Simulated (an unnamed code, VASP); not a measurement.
# Cross-check of NaCl between VASP and the unnamed code, part 2 of 2

Wanted: the spread between two codes on one cell, functional and k mesh. The cell is generated by rule, not measured, and may not be a known phase. The cell is taken from a series of runs on this material, whose earlier steps may have relaxed, scaled, displaced or heated it; both programs get it as it stands.

VASP 6.6.1 and the unnamed code.

So far: The structure; VASP: zone-centre phonons, PBE.

The structure was built from a prototype and need not be the compound's stable phase.

### Step 3. The unnamed code: zone-centre phonons, PBE

Level of this step: the unnamed code beside VASP: Kohn-Sham DFT, plane waves, PBE (unnamed code).

The unnamed code runs on its PAW soft_1 files.

The same cell, functional and mesh now go to the unnamed code, which takes its cutoff from its data sets.

input.yaml reads:

```yaml
crystal:
  lattice:
    - [0.0, 3.1271925821, 3.1271925821]
    - [3.1271925821, 0.0, 3.1271925821]
    - [3.1271925821, 3.1271925821, 0.0]
  atoms:
    - { symbol: Na, position: [0.0, 0.0, 0.0] }
    - { symbol: Cl, position: [0.25, 0.25, 0.25] }
kpoints:
  mp_grid: { grid: [8, 8, 8] }
hamiltonian:
  xc: pbe
  pseudopotentials: { kind: paw, paw: { folder: soft_1 } }
scf:
  occupations: { method: fixed }
output:
  eigenvalues: true
phonons:
  method: dfpt
  qmesh: [4, 4, 4]
  temperatures: { t_max: 1000, t_step: 50 }
  qpath:
    path:
      - [[0.0, 0.0, 0.0], [-0.5, -0.5, 0.0], [-0.375, -0.375, 0.25]]
      - [[-0.375, 0.0, 0.375], [0.0, 0.0, 0.0], [0.0, 0.0, 0.5], [-0.5, -0.25, 0.25], [-0.5, -0.5, 0.0]]
    npoints: 10
  non_analytic_term:
    high_frequency_dielectric_tensor: [[2.0742, 0.0, 0.0], [0.0, 2.0742, 0.0], [0.0, 0.0, 2.0742]]
    born_effective_charges:
      - { species: Na, tensor: [[1.0111, 0.0, 0.0], [0.0, 1.0111, 0.0], [0.0, 0.0, 1.0111]] }
      - { species: Cl, tensor: [[-1.0111, 0.0, 0.0], [0.0, -1.0111, 0.0], [0.0, 0.0, -1.0111]] }
    source: "zone-centre run at this cell"
```

Started as:

```
dft run input.yaml --threads 4 --pin off --max-ram 10240MiB --backend cpu --events-out ev --progress --plain --runs-dir out
```

Numbers of over 12 decimals in the logs are rounded to 6 here.

The program printed:

```text
Warning: phonons: the dynamical matrix that this run interpolates holds no multipole term above the dipole-dipole one, and a site of this crystal is no centre of inversion, so its interpolated transverse optical and acoustic branches and sound speeds can stay off near Gamma, and the density of states and the thermodynamics with them. What a run solves at a wave vector of phonons.qpoints, Gamma apart, where the deck admits one, is free of this, and under fd what a larger phonons.supercell samples
Engine: dft, x86_64-unknown-linux-gnu
Pseudopotentials: kind: paw
Pseudopotential: Na, paw, valence charge 9, recommended cutoff 420 eV (normal), soft_1/Na.paw
Pseudopotential: Cl, paw, valence charge 7, recommended cutoff 420 eV (normal), soft_1/Cl.paw
Functional definition: PBE
  parameter kappa = 0.804
  parameter beta = 0.066725
  exchange = pbe_x(kappa = kappa, mu = beta*pi^2/3)
  correlation = pbe_c(beta = beta)
Crystal: 2 atoms, lattice volume = 61.164 Å³
Basis set: ecut = 420 eV, 1243 PW (Γ), exchange–correlation on 60×60×60 points (8 copies of the dense FFT grid, shifted against one another)
Bands: 12, of which v1, the nominal top of the filled ones, is band 8 counted from 1 (7 counted from 0)
Symmetry: 24 space group operations
k-points: 29 of 512 (time reversal used)
Non-local potential: Na, projectors of the file, l = 0: 3, l = 1: 2, l = 2: 1
Non-local potential: Cl, projectors of the file, l = 0: 2, l = 1: 2, l = 2: 1
PAW form: soft (Blöchl's): semilocal exchange-correlation on the pseudo side does not see the compensation charge
PAW one-centre angular grid: Na, 110 points (default); XC on 64 Gauss nodes
PAW one-centre angular grid: Cl, 110 points (default); XC on 64 Gauss nodes
Initial density: superposition of atomic densities (chi_scale 0.1, normalization cell, long waves kept (reshape's long-wave potential 0.00 eV rms))
Initial wavefunctions: pseudopotential atomic-orbital guess
Functional: x = pbe(κ = 0.804, μ = 0.219515), c = pbe(β = 0.066725)
SCF iter   1: F=—  HF=-2570.402646 eV  |F-HF|=—  |Δ(HF+E_count)|=         —  Δρ=6.34e-2  dr2=1.98e0  ethr=3.10e-3  ⟨swp⟩=4.9  Hψ=2018  notcnv=0  defer=51
preconditioner: auto → none  [insulator: Δε(μ)=3.860 eV  Ē_g=11.916 eV  n_scr=14 (ndim 8)  ℏωp=13.4 eV  f_vac=0.017  ε∞_Penn≈2.3]
SCF iter   2: F=—  HF=-2569.451885 eV  |F-HF|=—  |Δ(HF+E_count)|=   9.51e-1  Δρ=1.26e-2  dr2=1.43e-1  ethr=3.10e-3  ⟨swp⟩=3.0  Hψ=1017  notcnv=0  defer=28
SCF iter   3: F=—  HF=-2569.420813 eV  |F-HF|=—  |Δ(HF+E_count)|=   3.11e-2  Δρ=4.75e-3  dr2=1.46e-2  ethr=8.94e-4  ⟨swp⟩=2.9  Hψ=597  notcnv=0  defer=55
SCF iter   4: F=—  HF=-2569.421498 eV  |F-HF|=—  |Δ(HF+E_count)|=   6.86e-4  Δρ=1.12e-3  dr2=1.40e-3  ethr=9.14e-5  ⟨swp⟩=3.5  Hψ=623  notcnv=0  defer=56
SCF iter   5: F=—  HF=-2569.421812 eV  |F-HF|=—  |Δ(HF+E_count)|=   3.14e-4  Δρ=2.00e-4  dr2=2.22e-5  ethr=8.77e-6  ⟨swp⟩=2.8  Hψ=580  notcnv=0  defer=56
SCF iter   6: F=—  HF=-2569.421845 eV  |F-HF|=—  |Δ(HF+E_count)|=   3.28e-5  Δρ=2.55e-5  dr2=3.31e-7  ethr=1.39e-7  ⟨swp⟩=2.1  Hψ=581  notcnv=0  defer=56
SCF iter   7: F=—  HF=-2569.421845 eV  |F-HF|=—  |Δ(HF+E_count)|=   1.44e-7  Δρ=3.32e-6  dr2=3.41e-9  ethr=2.07e-9  ⟨swp⟩=2.7  Hψ=520  notcnv=0  defer=29
SCF iter   8: F=—  HF=-2569.421845 eV  |F-HF|=—  |Δ(HF+E_count)|=  2.07e-10  Δρ=3.45e-7  dr2=3.21e-11  ethr=2.13e-11  ⟨swp⟩=2.5  Hψ=559  notcnv=0  defer=30
SCF iter   9: F=-2569.421845 eV  HF=-2569.421845 eV  |F-HF|=0.00e0  |Δ(HF+E_count)|=  1.00e-11  Δρ=5.63e-8  dr2=8.91e-13  ethr=1.00e-12  ⟨swp⟩=9.5  Hψ=2399  notcnv=0
SCF 1 converged in 9 iterations: F = -2569.421845 eV  dr2 = 8.91e-13
  greatest PAW one-centre occupation: 0.999 electrons in one spin orbital (limit 2), on the Na atom at site 0 (counted from 0), in its partial waves of l = 0
NSCF: frozen V_eff on 29 k-points
NSCF: frozen V_eff on 59 k-points
DFPT response loops at q = (0, 0, 0) (fractional): preconditioner auto → none (the input reference at scf.mixing.eps_inf says where Resta's filter doesn't serve); β = 0.50; Broyden in place of MSR1
NSCF: frozen V_eff on 576 k-points
DFPT response loops at q = (0, 0, 0.25) (fractional): mixed as the last ones told, above
NSCF: frozen V_eff on 300 k-points
DFPT response loops at q = (0, 0, -0.5) (fractional): mixed as the last ones told, above
NSCF: frozen V_eff on 328 k-points
DFPT response loops at q = (0, 0.25, 0.25) (fractional): mixed as the last ones told, above
NSCF: frozen V_eff on 1024 k-points
DFPT response loops at q = (0, 0.25, -0.5) (fractional): mixed as the last ones told, above
NSCF: frozen V_eff on 576 k-points
DFPT response loops at q = (0, 0.25, -0.25) (fractional): mixed as the last ones told, above
NSCF: frozen V_eff on 190 k-points
DFPT response loops at q = (0, -0.5, -0.5) (fractional): mixed as the last ones told, above
NSCF: frozen V_eff on 328 k-points
DFPT response loops at q = (0.25, -0.5, -0.25) (fractional): mixed as the last ones told, above
SCF converged after 9 iterations
Free energy (F): -2569.421845 eV
Harris-Foulkes:  -2569.421845 eV  (|F-HF|=0.00e0)
Internal energy: -2569.421845 eV  (E = F + TS)
E sigma→0 (E₀):  -2569.421845 eV
Fermi energy:    -1.241862 eV
--- Per-component energies (eV) ---
  E_band       = -267.946268
  E_kinetic    = 266.711256
  E_local      = -1913.302910  (includes V_loc(G=0)·N_el)
  E_nonlocal   = 309.505411
  E_hartree    = 667.834697
  E_xc         = -145.246785
  E_vxc        = -164.999368  (∫ρ·V_xc dr)
  E_paw        = -952.474835  (= ΣΔE_a)
  E_vpaw       = -101.530148  (= ΣTr[D̂ρ^β])
  E_aug_tail   = 0.000087  (compensation charges beyond the density's cutoff)
  E_ewald      = -802.448765
  E_smearing   = -0.000000  (= −TS)
  E_closure    = 0.000000  (closes the sum)
  Σ components = -2569.421845   (vs F -2569.421845, Δ=0.00e0)
--- Band table (eV; the first three rows and the last of 29) ---
  k-point 0: bands = [... 4 lower, -13.3188, -1.2419, -1.2419, -1.2419, 3.6083, 9.7896, 9.7896, 9.7896]
  k-point 1: bands = [... 4 lower, -13.3005, -1.4235, -1.2552, -1.2552, 3.9544, 9.4076, 9.8850, 9.8850]
  k-point 2: bands = [... 4 lower, -13.2560, -1.7998, -1.2870, -1.2870, 4.7822, 8.6506, 9.7640, 9.7640]
  k-point 28: bands = [... 4 lower, -13.1514, -1.8845, -1.8254, -1.5678, 6.5494, 8.2309, 8.5535, 9.1930]
--- Phonons (Γ-DFPT): 2 representative perturbations + reference (Σ response iterations 6) ---
  ASR residual: 2.850e-4 → 0.000e0 eV/Å²; symmetrization residual: 2.526e-7 eV/Å²
  ASR residual per site (eV/Å²): 2.85e-4 1.23e-5
  Γ frequencies (cm⁻¹): 0.00 0.00 0.00 184.65 184.65 184.65
--- Phonons (arbitrary-q DFPT): 8 irreducible q on the 4×4×4 mesh ---
  q = [0.0000, 0.0000, 0.0000] (star 1, of the zone-centre solve; hermiticity 2.89e-7, symmetrization 2.87e-12): -0.00 -0.00 -0.00 184.65 184.65 184.65
  q = [0.0000, 0.0000, 0.2500] (star 8, 2 solved perturbations on 288 of 512 k-point pairs; hermiticity 1.82e-6, symmetrization 2.18e-12): 28.05 28.05 92.79 184.60 184.60 231.62
  q = [0.0000, 0.0000, -0.5000] (star 4, 2 solved perturbations on 150 of 512 k-point pairs; hermiticity 1.28e-6, symmetrization 1.15e-12): 39.31 39.31 156.79 184.64 184.64 193.33
  q = [0.0000, 0.2500, 0.2500] (star 6, 4 solved perturbations in 528 linear systems a pass and spin channel, the states on 164 of 512 k-point pairs; hermiticity 4.51e-7, symmetrization 7.40e-13): 47.79 47.79 89.52 185.01 185.01 231.92
  q = [0.0000, 0.2500, -0.5000] (star 24, 4 solved perturbations in 1600 linear systems a pass and spin channel, the states on 512 of 512 k-point pairs; hermiticity 1.66e-6, symmetrization 8.86e-13): 56.44 82.61 137.14 184.63 186.77 196.06
  q = [0.0000, 0.2500, -0.2500] (star 12, 4 solved perturbations in 904 linear systems a pass and spin channel, the states on 288 of 512 k-point pairs; hermiticity 1.66e-6, symmetrization 5.35e-13): 41.77 86.14 119.59 184.13 188.90 204.08
  q = [0.0000, -0.5000, -0.5000] (star 3, 4 solved perturbations in 308 linear systems a pass and spin channel, the states on 95 of 512 k-point pairs; hermiticity 1.47e-7, symmetrization 8.90e-13): 68.76 68.76 154.40 184.71 184.71 192.93
  q = [0.2500, -0.5000, -0.2500] (star 6, 4 solved perturbations in 502 linear systems a pass and spin channel, the states on 164 of 512 k-point pairs; hermiticity 1.72e-6, symmetrization 9.83e-13): 86.02 90.42 144.17 175.14 186.76 188.43
  sum rule: each row above includes the acoustic sum rule's correction from the zone centre's row sums; it moved no ω² by more than (1.84 cm⁻¹)²
  mesh force constants: q→R imaginary residual 1.73e-18; ASR residual 2.850e-4 → 0.000e0 eV/Å²; symmetrization residual 8.882e-16 eV/Å²
  interpolated dispersion: 63 rows × 6 modes
  density of states and harmonic sums: on the 20×20×20 q-mesh, interpolated from the force constants of a 4×4×4 supercell (with the dipole–dipole term of supplied tensors)
  largest difference from the sums on the solved wave vectors: F 1.14e-2 eV, S 1.55e-5 and C_V 4.00e-6 eV/K
  zero-point energy: 0.050914 eV/cell   skipped modes (ω ≤ 0): 3   left out of the sums: 6.25e-5 of the cell's modes: C_V's classical limit lies that fraction below 3 k_B per atom; for a crystal, a wire or a layer, F and S can be off by more, and a phonons.interpolated_qmesh denser along its periods is the remedy for the sampling
```

It took 46 s on 4 threads of Intel Xeon Platinum 8488C (Sapphire Rapids), shared host; peak memory 1.1 GiB.

The column dr2 measures how far the density is from self-consistency, as an energy; F and HF (Harris–Foulkes) agree once it is small.

### Step 4. Comparison

Known differences besides the potentials themselves: fixed occupations in the unnamed code, narrow Gaussian smearing in VASP; VASP's run holds the zone centre alone; the data sets hold 16 valence electrons in the unnamed code (on its PAW soft_1 files) and 14 in VASP; the cutoff is 420 eV in the unnamed code and 500 eV in VASP. Total energies have different zeros and are not compared.

The two programs side by side:

```tsv
quantity	unnamed code	VASP	difference
optical mode 1 to 3 (cm⁻¹)	184.7	186.2	-0.82 %
```

Modes are paired by rising frequency, not by their patterns, so a pair may set unlike modes beside each other; they are those without the splitting of longitudinal modes.

### Step 5. Results

```yaml
r_m_s_difference_of_the_optical_zone_centre_modes_each_program_s_sorted_by_frequency_zone_centre_phonons_pbe: 1.5 cm⁻¹
difference_in_optical_mode_1_to_3_zone_centre_phonons_pbe: -0.8 %
```

What this shows: The r.m.s. difference of the optical zone-centre modes, each program's sorted by frequency is 1.5 cm⁻¹ (zone-centre phonons, PBE). The data sets hold unlike numbers of valence electrons (16 in the unnamed code and 14 in VASP), so part of the differences may come from the potentials. Among the rows given in per cent, the largest difference of the zone-centre phonons, PBE pair is in optical mode 1 to 3, -0.8 %. Such differences can come from data sets, numerical settings and the points named under the comparisons, not from the functional's error against experiment.

[Lines on the potential files, build, host, timing and source positions are cut from VASP's logs without a mark.]

[Logs are printed without paths, hosts, clocks, repeated set-up lines and the standing remarks that a program may print on its own settings, such as how far it seeks lower states.]

[Hosts, paths, dates, database ids (printed as entryN), source tags and the programs' standing remarks are cut or masked in the printed files.]

[VASP runs that did not converge can be left out without a line of their own.]
